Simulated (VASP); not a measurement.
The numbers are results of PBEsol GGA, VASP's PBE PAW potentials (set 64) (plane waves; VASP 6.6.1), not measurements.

VASP ran on this input.

**KPOINTS**
```
Automatic mesh
0
Gamma
12 12 1
0 0 0
```

### INCAR
```
EDIFFG = -0.03
GGA = PS
NSW = 50   # most ionic steps
ALGO = Normal   # blocked Davidson
ENCUT = 400
PREC = Normal
LREAL = .FALSE.
SYSTEM = SnS2 monolayer
NELMIN = 4
LWAVE = .TRUE.
ISIF = 4   # ions and shape, fixed volume
EDIFF = 1E-5   # SCF stop (eV)
SIGMA = 0.05   # width (eV)
LASPH = .TRUE.   # aspherical one-centre terms
LCHARG = .FALSE.
LMAXMIX = 4   # l cut-off of mixed one-centre charges
NELM = 100   # most electronic steps
ISMEAR = 0   # Gaussian
IBRION = 2   # conjugate gradients
```

File POSCAR:
```
SnS2 monolayer
1.0
  3.6545515661   0.0000000000   0.0000000000
 -1.8272757831   3.1649347729   0.0000000000
  0.0000000000   0.0000000000  19.3189134431
S Sn
2 1
direct
  0.6666670000   0.3333330000   0.4221640000
  0.3333330000   0.6666670000   0.5778360000
  0.0000000000   0.0000000000   0.5000000000
```

POTCAR, in this order: S Sn_d (PBE.64 set). Program: vasp_std.

The run wrote:

File OSZICAR:
```
       N       E                     dE             d eps       ncg     rms          rms(c)
DAV:   1     0.168783203742E+03    0.16878E+03   -0.10375E+04   774   0.106E+03
DAV:   2     0.366469016001E+01   -0.16512E+03   -0.16129E+03   841   0.253E+02
DAV:   3    -0.142440599310E+02   -0.17909E+02   -0.17879E+02   811   0.995E+01
DAV:   4    -0.146842865612E+02   -0.44023E+00   -0.43999E+00   967   0.180E+01
DAV:   5    -0.146927499860E+02   -0.84634E-02   -0.84627E-02  1009   0.227E+00    0.815E+00
DAV:   6    -0.142669373514E+02    0.42581E+00   -0.10302E+00  1023   0.121E+01    0.570E+00
DAV:   7    -0.142404426455E+02    0.26495E-01   -0.39628E-01   873   0.499E+00    0.698E-01
DAV:   8    -0.142302822822E+02    0.10160E-01   -0.65685E-02   881   0.283E+00    0.589E-01
DAV:   9    -0.142303408593E+02   -0.58577E-04   -0.35177E-03   876   0.443E-01    0.189E-01
DAV:  10    -0.142303162202E+02    0.24639E-04   -0.44194E-04  1052   0.208E-01    0.930E-02
DAV:  11    -0.142303163068E+02   -0.86555E-07   -0.13713E-04   956   0.865E-02    0.231E-02
DAV:  12    -0.142303290185E+02   -0.12712E-04   -0.76207E-06   635   0.212E-02    0.193E-02
DAV:  13    -0.142303868201E+02   -0.57802E-04   -0.22582E-05   678   0.284E-02    0.121E-02
DAV:  14    -0.142304382638E+02   -0.51444E-04   -0.56686E-06   654   0.155E-02    0.345E-03
DAV:  15    -0.142304880464E+02   -0.49783E-04   -0.91976E-06   659   0.129E-02    0.661E-03
DAV:  16    -0.142304916858E+02   -0.36394E-05   -0.40722E-07   673   0.743E-03
   1 F= -.14230492E+02 E0= -.14230492E+02  d E =-.142305E+02
       N       E                     dE             d eps       ncg     rms          rms(c)
DAV:   1    -0.142423160803E+02   -0.11828E-01   -0.63137E-01   666   0.512E+00    0.519E-01
DAV:   2    -0.142407939145E+02    0.15222E-02   -0.45626E-02   895   0.179E+00    0.244E-01
DAV:   3    -0.142395139954E+02    0.12799E-02   -0.16100E-03   879   0.454E-01    0.149E-01
DAV:   4    -0.142389827677E+02    0.53123E-03   -0.52491E-04  1043   0.256E-01    0.434E-02
DAV:   5    -0.142389210800E+02    0.61688E-04   -0.17932E-04  1044   0.122E-01    0.232E-02
DAV:   6    -0.142390311499E+02   -0.11007E-03   -0.41744E-05   761   0.657E-02    0.585E-03
DAV:   7    -0.142390944307E+02   -0.63281E-04   -0.10676E-05   699   0.191E-02    0.593E-03
DAV:   8    -0.142391930727E+02   -0.98642E-04   -0.25698E-05   683   0.232E-02    0.542E-03
DAV:   9    -0.142392099919E+02   -0.16919E-04   -0.19533E-06   741   0.837E-03    0.179E-03
DAV:  10    -0.142392203561E+02   -0.10364E-04   -0.12027E-06   697   0.567E-03    0.148E-03
DAV:  11    -0.142392230813E+02   -0.27252E-05   -0.54047E-07   695   0.376E-03
   2 F= -.14239223E+02 E0= -.14239223E+02  d E =-.873140E-02
       N       E                     dE             d eps       ncg     rms          rms(c)
DAV:   1    -0.142402563954E+02   -0.10360E-02   -0.77863E-02   665   0.180E+00    0.175E-01
DAV:   2    -0.142400589463E+02    0.19745E-03   -0.56815E-03   895   0.669E-01    0.872E-02
DAV:   3    -0.142398887376E+02    0.17021E-03   -0.20650E-04   902   0.168E-01    0.513E-02
DAV:   4    -0.142398201535E+02    0.68584E-04   -0.56140E-05   944   0.811E-02    0.172E-02
DAV:   5    -0.142398048608E+02    0.15293E-04   -0.20999E-05   759   0.438E-02    0.747E-03
DAV:   6    -0.142398221371E+02   -0.17276E-04   -0.98551E-06   609   0.379E-02    0.188E-03
DAV:   7    -0.142398385596E+02   -0.16422E-04   -0.27594E-06   711   0.129E-02    0.240E-03
DAV:   8    -0.142398525505E+02   -0.13991E-04   -0.16950E-06   696   0.864E-03    0.701E-04
DAV:   9    -0.142398622086E+02   -0.96581E-05   -0.14430E-06   695   0.606E-03
   3 F= -.14239862E+02 E0= -.14239862E+02  d E =-.937052E-02
       N       E                     dE             d eps       ncg     rms          rms(c)
DAV:   1    -0.142424707579E+02   -0.26182E-02   -0.12538E-01   646   0.236E+00    0.294E-01
DAV:   2    -0.142416311504E+02    0.83961E-03   -0.83113E-03   691   0.103E+00    0.138E-01
DAV:   3    -0.142411214852E+02    0.50967E-03   -0.65065E-04   916   0.280E-01    0.862E-02
DAV:   4    -0.142408799673E+02    0.24152E-03   -0.44571E-04   909   0.246E-01    0.175E-02
DAV:   5    -0.142408769743E+02    0.29930E-05   -0.91932E-05   866   0.848E-02
   4 F= -.14240877E+02 E0= -.14240877E+02  d E =-.101477E-02
       N       E                     dE             d eps       ncg     rms          rms(c)
DAV:   1    -0.142560828571E+02   -0.15203E-01   -0.11245E+00   646   0.707E+00    0.904E-01
DAV:   2    -0.142486403156E+02    0.74425E-02   -0.74855E-02   657   0.277E+00    0.411E-01
DAV:   3    -0.142441814030E+02    0.44589E-02   -0.56793E-03   848   0.747E-01    0.259E-01
DAV:   4    -0.142420819423E+02    0.20995E-02   -0.42097E-03   851   0.701E-01    0.541E-02
DAV:   5    -0.142420261981E+02    0.55744E-04   -0.69065E-04   901   0.222E-01    0.470E-02
DAV:   6    -0.142419791000E+02    0.47098E-04   -0.60190E-05   894   0.608E-02    0.165E-02
DAV:   7    -0.142419807569E+02   -0.16569E-05   -0.29361E-05   803   0.483E-02
   5 F= -.14241981E+02 E0= -.14241981E+02  d E =-.211855E-02
```

File OUTCAR:
```
------------------------ aborting loop because EDIFF is reached ----------------------------------------
  FORCE on cell =-STRESS in cart. coord.  units (eV):
  Direction    XX          YY          ZZ          XY          YZ          ZX
  --------------------------------------------------------------------------------------
  Total        0.0024545      0.0024545      0.0777669     -0.0000000      0.0000000     -0.0000000
  in kB        0.0175995      0.0175995      0.5576014     -0.0000000      0.0000000     -0.0000000
  external PRESSURE =       0.1976001 kB  Pullay stress =       0.0000000 kB
  volume of cell :      223.45
      direct lattice vectors                 reciprocal lattice vectors
     3.644833948  0.000000000 -0.000000000     0.274360921  0.158402339  0.000000000
    -1.822416974  3.156519042 -0.000000000    -0.000000000  0.316804678 -0.000000000
    -0.000000000  0.000000000 19.422064577     0.000000000  0.000000000  0.051487832
  FREE ENERGIE OF THE ION-ELECTRON SYSTEM (eV)
  ---------------------------------------------------
  free  energy   TOTEN  =       -14.2419807569 eV

  energy  without entropy=      -14.2419807569  energy(sigma->0) =      -14.24198076

 reached required accuracy - stopping structural energy minimisation
```
(Selected blocks of OUTCAR.)

**CONTCAR**
```
SnS2 monolayer
   1.00000000000000
     3.6448339482046754    0.0000000000027514   -0.0000000000000000
    -1.8224169741498222    3.1565190417768139   -0.0000000000000001
    -0.0000000000000004    0.0000000000000001   19.4220645768799542
  S               Sn
     2     1
Direct
     0.6666669999999968    0.3333330000000032    0.4241131838907828
     0.3333330000000032    0.6666669999999968    0.5758868161092172
     0.0000000000000000    0.0000000000000000    0.5000000000000000
```

The cell is a sheet with vacuum, built from SnS2 (1T layered).
